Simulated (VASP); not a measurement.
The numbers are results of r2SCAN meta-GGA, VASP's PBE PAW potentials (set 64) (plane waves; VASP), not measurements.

VASP ran on this input.

**POSCAR**
```
ZrO2
1.0
  0.0000000000   2.4350477563   2.4350477563
  2.4350477563   0.0000000000   2.4350477563
  2.4350477563   2.4350477563   0.0000000000
Zr O
1 2
Direct
  0.0000000000   0.0000000000   1.0000000000
  0.2500000000   0.2500000000   0.2500000000
  0.7500000000   0.7500000000   0.7500000000
```

File KPOINTS:
```
Automatic
0
Gamma
  8 8 8
0 0 0
```

INCAR:
```
# general
SYSTEM =ZrO2
PREC   =Accurate
ENCUT  =620
LREAL  =.FALSE.
LASPH  =.TRUE.

# electronic loop
EDIFF  =1E-6
NELM   =100
ALGO   =Normal
LMAXMIX=4
LMIXTAU=.TRUE.

# smearing
ISMEAR =0
SIGMA  =0.05

# functional
METAGGA=R2SCAN

# ions
IBRION =2
NSW    =40
ISIF   =3
EDIFFG =-0.02
PSTRESS=450

# output
LWAVE  =.FALSE.
LCHARG =.FALSE.
```

POTCAR, in this order: Zr_sv O (PBE.64 set). Program: vasp_std.

Question: Estimate the energy per atom (σ→0) and band gap (on the k-mesh).

Answer: 
The energy per atom (σ→0) is -15.112 eV/atom and the band gap (on the k-mesh) is 4.26 eV. The pressure comes out as 44.95 GPa, as PSTRESS (in kbar) demands.

### OSZICAR
```
...
DAV:  13    -0.453367212741E+02    0.62237E-03   -0.20850E-03  1376   0.368E-01    0.116E-01
DAV:  14    -0.453369423348E+02   -0.22106E-03   -0.16159E-04   928   0.175E-01    0.451E-02
DAV:  15    -0.453369324535E+02    0.98813E-05   -0.17432E-04  1024   0.158E-01    0.192E-02
DAV:  16    -0.453369973412E+02   -0.64888E-04   -0.49307E-05  1032   0.824E-02    0.311E-02
DAV:  17    -0.453369955886E+02    0.17526E-05   -0.86703E-06  1120   0.292E-02    0.164E-02
DAV:  18    -0.453369944329E+02    0.11557E-05   -0.21724E-06   728   0.186E-02    0.414E-03
DAV:  19    -0.453369942476E+02    0.18538E-06   -0.56953E-07   536   0.927E-03
   1 F= -.37226368E+02 E0= -.37226368E+02  d E =-.372264E+02
```

The compound is ZrO2 in the fluorite structure, the high-temperature cubic form, which is unstable at 0 K and ambient pressure, where the monoclinic form is the stable one. It was relaxed first under an external pressure of 45 GPa. With PSTRESS set, F and E0 in the last line of OSZICAR include the PV term and are enthalpies; the energy per atom above leaves it out.
